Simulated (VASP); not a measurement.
Input:

```cif
data_Ge4Mg8
_chemical_formula_sum 'Mg8 Ge4'
_space_group_name_H-M_alt 'Fm-3m'
_space_group_IT_number 225
_space_group_name_Hall '-F 4 2 3'
_cell_length_a 6.40884
_cell_length_b 6.40884
_cell_length_c 6.40884
_cell_angle_alpha 90.000
_cell_angle_beta 90.000
_cell_angle_gamma 90.000
loop_
_atom_site_label
_atom_site_type_symbol
_atom_site_symmetry_multiplicity
_atom_site_Wyckoff_symbol
_atom_site_fract_x
_atom_site_fract_y
_atom_site_fract_z
_atom_site_occupancy
Mg1 Mg 8 c 0.25000 0.25000 0.25000 1
Ge1 Ge 4 a 0.00000 0.00000 0.00000 1
```
(The calculation used a cell of 3 atoms; values per cell refer to that cell.)

Method: PBE GGA, VASP's PBE PAW potentials (set 64) (plane waves; VASP). Settings: 480 eV cut-off, 8×8×8 Γ-centred mesh, Gaussian smearing of 0.050 eV, potentials Mg Ge_d.

Each relaxation starts from this cell; other phases were not tried.

Question: The cell is relaxed at 15 GPa. What happens?

Answer: The volume per atom goes from 21.94 to 18.04 Å³ (-17.8 %), and the cell becomes a = 6.005 Å, b = 6.005 Å, c = 6.005 Å, α = 90.00°, β = 90.00°, γ = 90.00°, space group Fm-3m. The gap on the mesh, 0.16 eV at the start, closes.

Question: The cell is relaxed at 30 GPa. What happens?

Answer: The volume per atom goes from 21.94 to 16.07 Å³ (-26.8 %), and the cell becomes a = 5.7771 Å, b = 5.7771 Å, c = 5.7771 Å, α = 90.00°, β = 90.00°, γ = 90.00°, space group Fm-3m. The gap on the mesh, 0.16 eV at the start, closes.

Failed runs are left out, and for metals the shear rows, which the mesh's noise covers.

The compound is Mg2Ge in the antifluorite structure.
